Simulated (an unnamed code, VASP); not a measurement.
Two plane-wave programs on AlBiH2

```xyz
4
Lattice="4.5708 0.0000 0.0000 -2.2854 3.9584 0.0000 0.0000 0.0000 25.8921" Properties=species:S:1:pos:R:3 pbc="T T T"
Al    0.0000    2.6389    7.1013
Bi    2.2854    1.3195    6.2874
H     0.0000    2.6389    8.6961
H     2.2854    1.3195    4.5000
```

Alike in both runs: task single point; functional PBE; dispersion D3(BJ); k mesh 6 × 6 × 1; occupations gaussian, width 0.05 eV; no spin polarisation.

|  | VASP | unnamed code |
| --- | --- | --- |
| version | VASP 6.6.1 | unnamed code |
| potentials or method | VASP PAW PBE potentials, release 64 (Al, Bi_d, H) | scalar-relativistic, plane waves, PAW |
| plane-wave cutoff (eV) | 520 | 420 |
| valence electrons in the cell | 20 | 20 |

```csv
,VASP,unnamed code,unnamed code less VASP
gap on the k mesh at the Fermi level (eV),1.12,1.12,+0.004
least direct gap on the mesh (eV),1.12,1.12,+0.004
rms of the force components (eV/Å),0.003,0.002,-0.0014
```

Atom by atom the forces differ by 0.004 eV/Å (rms over components). The functional is the same, so the differences come from potentials, cutoffs and numerics.

Caveats: spin-orbit coupling is left out, which as a rule narrows the gap of such compounds by several tenths of an eV.
